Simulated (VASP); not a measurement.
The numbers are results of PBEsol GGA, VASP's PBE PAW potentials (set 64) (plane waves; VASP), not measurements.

VASP ran on this input.

KPOINTS:
```
K-points
0
G
  14 14 14
```

**INCAR**
```
SYSTEM = Sn
PREC = Accurate; ENCUT = 500; LREAL = .FALSE.
LASPH = .TRUE.
EDIFF = 1E-6; NELM = 100; ALGO = Normal
LMAXMIX = 4
ISMEAR = 1; SIGMA = 0.1
GGA = PS
IBRION = 2; NSW = 40; ISIF = 3
EDIFFG = -0.02; PSTRESS = 300
LWAVE = .FALSE.; LCHARG = .FALSE.
```

POSCAR:
```
Sn
1.0
 -2.6572243110   2.6572243110   1.4441667859
  2.6572243110  -2.6572243110   1.4441667859
  2.6572243110   2.6572243110  -1.4441667859
Sn
2
Cartesian
  2.6572243110   0.0000000000   0.7220833930
  2.6572243110  -2.6572243110   1.4441667859
```

POTCAR, in this order: Sn_d (PBE.64 set). Program: vasp_std.

The run wrote:

File OSZICAR:
```
       N       E                     dE             d eps       ncg     rms          rms(c)
DAV:   1     0.198464525939E+03    0.19846E+03   -0.14651E+04  8968   0.262E+03
DAV:   2     0.868449177624E+01   -0.18978E+03   -0.18737E+03  8800   0.451E+02
DAV:   3    -0.724580887987E+01   -0.15930E+02   -0.15744E+02 10116   0.135E+02
DAV:   4    -0.767373585079E+01   -0.42793E+00   -0.42551E+00 10540   0.234E+01
DAV:   5    -0.768844336667E+01   -0.14708E-01   -0.14707E-01 12074   0.393E+00    0.409E+00
DAV:   6    -0.761405215999E+01    0.74391E-01   -0.62368E-02 11726   0.473E+00    0.224E+00
DAV:   7    -0.758117231978E+01    0.32880E-01   -0.41041E-02 11690   0.364E+00    0.214E-01
DAV:   8    -0.757984188561E+01    0.13304E-02   -0.37351E-03 11224   0.101E+00    0.305E-02
DAV:   9    -0.757985129195E+01   -0.94063E-05   -0.89731E-05 11578   0.108E-01    0.208E-02
DAV:  10    -0.757984820576E+01    0.30862E-05   -0.53445E-06 10184   0.288E-02    0.246E-03
DAV:  11    -0.757984872014E+01   -0.51437E-06   -0.58473E-07  5142   0.133E-02
   1 F= 0.57532175E-01 E0= 0.57528273E-01  d E =0.575322E-01
```

**OUTCAR**
```
------------------------ aborting loop because EDIFF is reached ----------------------------------------
  FORCE on cell =-STRESS in cart. coord.  units (eV):
  Direction    XX          YY          ZZ          XY          YZ          ZX
  --------------------------------------------------------------------------------------
  Total        7.6476481      7.6476481      7.6429549      0.0000000      0.0000000      0.0000000
  in kB      300.4032998    300.4032998    300.2189503      0.0000000      0.0000000      0.0000000
  external PRESSURE =       0.3418500 kB  Pullay stress =     300.0000000 kB
  volume of cell :       40.79
      direct lattice vectors                 reciprocal lattice vectors
    -2.657224311  2.657224311  1.444166786     0.000000000  0.188166275  0.346220398
     2.657224311 -2.657224311  1.444166786     0.188166275  0.000000000  0.346220398
     2.657224311  2.657224311 -1.444166786     0.188166275  0.188166275  0.000000000
 POSITION                                       TOTAL-FORCE (eV/Angst)
 -----------------------------------------------------------------------------------
      2.65722      0.00000      0.72208         0.000000     -0.000000     -0.000000
      0.00000      0.00000      0.00000        -0.000000      0.000000      0.000000
 -----------------------------------------------------------------------------------
    total drift:                                0.000000     -0.000000      0.000000
  FREE ENERGIE OF THE ION-ELECTRON SYSTEM (eV)
  ---------------------------------------------------
  free  energy   TOTEN  =        -7.5798487201 eV

  energy  without entropy=       -7.5798604252  energy(sigma->0) =       -7.57985262
  enthalpy is  TOTEN    =         0.0575321750 eV   P V=        7.6373808952

 reached required accuracy - stopping structural energy minimisation
```
(Selected blocks of OUTCAR.)

The crystal is Sn in the beta structure, which symmetry holds here: at this pressure real tin has already gone over to another phase. It was relaxed first under an external pressure of 30 GPa.
